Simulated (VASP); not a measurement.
Method: PBE GGA, VASP's PBE PAW potentials (set 64) (plane waves; VASP 6.6.1).

VASP input:

INCAR:
```
SYSTEM = CdI2
PREC = Accurate
ENCUT = 400
EDIFF = 1E-7
NELM = 100
ALGO = Normal
LREAL = .FALSE.
LASPH = .TRUE.
ISMEAR = 0
SIGMA = 0.01
GGA = PE
LMAXMIX = 4
LWAVE = .FALSE.
LCHARG = .FALSE.
LOPTICS = .TRUE.
NBANDS = 51
NEDOS = 1001
CSHIFT = 0.1
```

### KPOINTS
```
Automatic mesh
0
Gamma
  8 8 4
```

POSCAR:
```
CdI2
1
    2.1651461869    -3.7501435076     0.0000000000
    2.1651461869     3.7501435076    -0.0000000000
    0.0000000000     0.0000000000     7.4081580072
Cd I
1 2
Direct
  1.0000000000   0.0000000000   0.0000000000
  0.3333330000   0.6666670000   0.2318990081
  0.6666670000   0.3333330000   0.7681009919
```

POTCAR, in this order: Cd I (PBE.64 set). Program: vasp_std.

The dielectric response may not be converged in the k-mesh; for small gaps it tends to come out too large. Without a dispersion term in the relaxation, distances and binding between the weakly bound layers, chains or molecules are unreliable, and so is what depends on them.

Task: Estimate the energy per atom (σ→0).

Result: 
```
Item                            Value
---------------------  --------------
energy per atom (σ→0)  -1.848 eV/atom
```

### OSZICAR
```
...
DAV:  10    -0.554454565835E+01   -0.74687E-04   -0.14722E-04  4172   0.383E-02    0.502E-02
DAV:  11    -0.554454515920E+01    0.49915E-06   -0.11718E-05  4220   0.142E-02    0.358E-02
DAV:  12    -0.554455050084E+01   -0.53416E-05   -0.45886E-06  4004   0.676E-03    0.122E-02
DAV:  13    -0.554455034888E+01    0.15197E-06   -0.41753E-07  4476   0.183E-03    0.321E-03
DAV:  14    -0.554455022971E+01    0.11917E-06   -0.94723E-08  4084   0.703E-04    0.131E-03
DAV:  15    -0.554455014705E+01    0.82659E-07   -0.95941E-09  3500   0.261E-04
   1 F= -.55445501E+01 E0= -.55445501E+01  d E =-.139700E-16
 imaginary and real dielectric function
```

The compound is CdI2 in the 1T layered structure. It was relaxed first, which changed the volume by +13 %.
